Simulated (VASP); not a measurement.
These are AM05 GGA, VASP's PBE PAW potentials (set 64) (plane waves; VASP) values and carry that method's errors.

A VASP calculation is set up with these files.

POSCAR:
```
Re
1
    1.3712827466    -2.3751312764     0.0000000000
    1.3712827466     2.3751312764     0.0000000000
    0.0000000000    -0.0000000000     4.4379648536
Re
2
Direct
  0.3333330000   0.6666670000   0.2500000000
  0.6666670000   0.3333330000   0.7500000000
```

**INCAR**
```
SYSTEM = Re
PREC = Accurate; ENCUT = 520; LREAL = .FALSE.
LASPH = .TRUE.; ICHARG = 11
EDIFF = 1E-7; NELM = 100; ALGO = Normal
LMAXMIX = 6
ISMEAR = 0; SIGMA = 0.05
GGA = AM
LWAVE = .FALSE.; LCHARG = .FALSE.; LORBIT = 11
```

File KPOINTS:
```
k-points along high-symmetry lines
10
Line-mode
Reciprocal
  0.000000   0.000000   0.000000 ! GAMMA
  0.000000   0.500000   0.000000 ! M

  0.000000   0.500000   0.000000 ! M
 -0.333333   0.666667   0.000000 ! K

 -0.333333   0.666667   0.000000 ! K
  0.000000   0.000000   0.000000 ! GAMMA

  0.000000   0.000000   0.000000 ! GAMMA
  0.000000   0.000000   0.500000 ! A

  0.000000   0.000000   0.500000 ! A
  0.000000   0.500000   0.500000 ! L

  0.000000   0.500000   0.500000 ! L
 -0.333333   0.666667   0.500000 ! H

 -0.333333   0.666667   0.500000 ! H
  0.000000   0.000000   0.500000 ! A

  0.000000   0.500000   0.500000 ! L
  0.000000   0.500000   0.000000 ! M

 -0.333333   0.666667   0.500000 ! H
 -0.333333   0.666667   0.000000 ! K
```

POTCAR, in this order: Re (PBE.64 set). Program: vasp_std. Read from the step before: CHGCAR.

What VASP printed:

File OSZICAR:
```
       N       E                     dE             d eps       ncg     rms          rms(c)
DAV:   1     0.288142247250E+02    0.28814E+02   -0.69944E+03  3534   0.157E+03
DAV:   2    -0.195497877923E+02   -0.48364E+02   -0.40824E+02  3187   0.318E+02
DAV:   3    -0.257648906369E+02   -0.62151E+01   -0.48643E+01  3415   0.237E+02
DAV:   4    -0.261472844077E+02   -0.38239E+00   -0.34263E+00  3534   0.282E+01
DAV:   5    -0.261653313834E+02   -0.18047E-01   -0.16977E-01  3476   0.382E+00
DAV:   6    -0.261661911259E+02   -0.85974E-03   -0.83498E-03  3370   0.721E-01
DAV:   7    -0.261662455017E+02   -0.54376E-04   -0.52999E-04  3437   0.142E-01
DAV:   8    -0.261662492432E+02   -0.37415E-05   -0.37241E-05  3250   0.296E-02
DAV:   9    -0.265962782203E+02   -0.43003E+00   -0.43003E+00  3116   0.898E-03
DAV:  10    -0.261582156777E+02    0.43806E+00   -0.60988E+00  2627   0.216E+00
DAV:  11    -0.261582156887E+02   -0.11007E-07   -0.11678E-07  2299   0.144E-03
   1 F= -.26158216E+02 E0= -.26156284E+02  d E =-.386380E-02
```

File OUTCAR:
```
 val. band max:        7.9184248442   @ k =  -0.2963   0.5926   0.5000

 cond. band min:       7.9576891500   @ k =   0.0000   0.1111   0.0000



 k-point     1 :       0.0000    0.0000    0.0000
  band No.  band energies     occupation
      1      -2.1207      2.00000
      2       1.1334      2.00000
      3       6.2593      2.00000
      4       6.2812      2.00000
      5       6.2812      2.00000
      6       7.1398      2.00000
      7       7.1398      2.00000
      8       8.1174      0.00000
      9       8.1175      0.00000
     10       8.4976      0.00000
     11      11.3567      0.00000

 k-point     2 :       0.0000    0.0556    0.0000
  band No.  band energies     occupation
      1      -1.9908      2.00000
      2       1.2563      2.00000
      3       5.8985      2.00000
      4       6.4005      2.00000
      5       6.5971      2.00000
      6       7.0447      2.00000
      7       7.2529      2.00000
      8       7.8328      1.99925
      9       8.0145      0.07728
     10       8.1918      0.00000
     11      11.4287      0.00000

 k-point     3 :       0.0000    0.1111    0.0000
  band No.  band energies     occupation
      1      -1.6127      2.00000
      2       1.6017      2.00000
      3       5.4619      2.00000
      4       6.7284      2.00000
      5       6.7543      2.00000
      6       6.8793      2.00000
      7       7.0164      2.00000
      8       7.7444      2.00000
      9       7.9577      0.87209
     10      11.6024      0.00000
     11      12.2405      0.00000

 k-point     4 :       0.0000    0.1667    0.0000
  band No.  band energies     occupation
      1      -1.0219      2.00000
      2       2.0810      2.00000
      3       5.0355      2.00000
      4       5.8426      2.00000
      5       6.4040      2.00000
      6       7.3297      2.00000
      7       7.3849      2.00000
      8       7.4775      2.00000
      9       7.6881      2.00000
     10       8.1266      0.00000
...
```

The density is held fixed in this step, so its total energy and stress have no physical meaning. Unless said otherwise, spin-orbit coupling is left out, though it shifts the bands of the heavy elements here.

The crystal is Re in the hcp structure, a metal. Band 8 is filled at some k-points and empty at others, so the "val. band max" and "cond. band min" lines only give the levels next to this run's Fermi level at the sampled k-points, not a band gap. That Fermi level and the occupations come from filling the points on the path alone, so the crystal's own Fermi level has to be taken from a run on a uniform mesh. It was relaxed first.
